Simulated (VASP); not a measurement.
A convergence study with VASP on Sr (fcc): a few settings are varied, all else stays as given below, so the limit is that of these other settings. The cell's lengths are 1 % over those of the tabulated start, so it is off equilibrium.

```xyz
1
Lattice="0.0000 3.0704 3.0704 3.0704 0.0000 3.0704 3.0704 3.0704 0.0000" Properties=species:S:1:pos:R:3 pbc="T T T"
Sr     0.0000     0.0000     0.0000
```

These are PBE GGA, VASP's PBE PAW potentials (set 64) (plane waves; VASP) values and carry that method's errors. The last row used: ADDGRID = .TRUE., 500 eV cut-off, 12×12×12 Γ-centred mesh, first-order Methfessel-Paxton smearing of 0.10 eV, potentials Sr_sv.

```
setting                                         E (eV/atom)  pressure (GPa)  plane waves
----------------------------------------------  -----------  --------------  -----------
ADDGRID = unset, ENCUT = 200, PREC = Low            -1.6359           -1.00          388
ADDGRID = unset, ENCUT = 200, PREC = Normal         -1.6360           -1.00          388
ADDGRID = .TRUE., ENCUT = 200, PREC = Normal        -1.6360           -1.00          388
ADDGRID = .TRUE., ENCUT = 200, PREC = Accurate      -1.6360           -1.01          388
ADDGRID = unset, ENCUT = 300, PREC = Low            -1.6301           -0.69          701
ADDGRID = unset, ENCUT = 300, PREC = Normal         -1.6302           -0.69          701
ADDGRID = .TRUE., ENCUT = 300, PREC = Normal        -1.6302           -0.69          701
ADDGRID = .TRUE., ENCUT = 300, PREC = Accurate      -1.6301           -0.69          701
ADDGRID = unset, ENCUT = 400, PREC = Low            -1.6285           -0.63         1067
ADDGRID = unset, ENCUT = 400, PREC = Normal         -1.6284           -0.63         1067
ADDGRID = .TRUE., ENCUT = 400, PREC = Normal        -1.6284           -0.63         1067
ADDGRID = .TRUE., ENCUT = 400, PREC = Accurate      -1.6284           -0.63         1067
ADDGRID = unset, ENCUT = 500, PREC = Low            -1.6293           -0.61         1484
ADDGRID = unset, ENCUT = 500, PREC = Normal         -1.6293           -0.61         1484
ADDGRID = .TRUE., ENCUT = 500, PREC = Normal        -1.6293           -0.61         1484
ADDGRID = .TRUE., ENCUT = 500, PREC = Accurate      -1.6293           -0.61         1484
```

Left out are rungs that failed or repeat a setting and relaxations that didn't move; long series are thinned to 24 rows.

The compound is Sr in the fcc structure. The cell was not relaxed at this level.
